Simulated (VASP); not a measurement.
Here is the system:

```xyz
24
Lattice="5.3007 0.0000 0.0000 0.0000 5.6944 0.0000 0.0000 0.0000 25.0366" Properties=species:S:1:pos:R:3 pbc="T T T"
Zn     0.1300     4.9920    16.3800
Zn     2.7804     3.5495    16.3800
Zn     5.2864     2.3388    15.0478
Zn     2.6361     0.5083    15.0478
Zn     5.2884     5.2148    13.3071
Zn     2.6380     3.3267    13.3071
Zn     5.2884     2.3676    11.7295
Zn     2.6380     0.4795    11.7295
Zn     5.2864     5.1860     9.9888
Zn     2.6361     3.3555     9.9888
Zn     0.1300     2.1449     8.6566
Zn     2.7804     0.7023     8.6566
O      1.9806     5.2538    16.6420
O      4.6310     3.2877    16.6420
O      1.9925     2.3889    14.9852
O      4.6428     0.4583    14.9852
O      1.9981     5.2304    13.3628
O      4.6485     3.3112    13.3628
O      1.9981     2.3832    11.6738
O      4.6485     0.4640    11.6738
O      1.9925     5.2361    10.0514
O      4.6428     3.3054    10.0514
O      1.9806     2.4067     8.3946
O      4.6310     0.4405     8.3946
```

Computed with PBE GGA, VASP's PBE PAW potentials (set 64) (plane waves; VASP). Settings: PREC = Normal, LREAL = Auto, 450 eV cut-off, 4×4×1 Γ-centred mesh, Gaussian smearing of 0.050 eV, potentials Zn O.

Problem. What does the run give for the energy per atom (σ→0), band gap (on the k-mesh) with the smallest direct gap where there is one?

Solution. 
```
Quantity                                      Value
-----------------------------------  --------------
band gap (on the k-mesh)                    1.24 eV
smallest direct gap (on the k-mesh)         1.24 eV
energy per atom (σ→0)                -4.328 eV/atom
```

The absolute energy has meaning only against runs of the same code, potentials and settings.

The cell is a thin slab with vacuum, built from ZnO (wurtzite): (110) face.
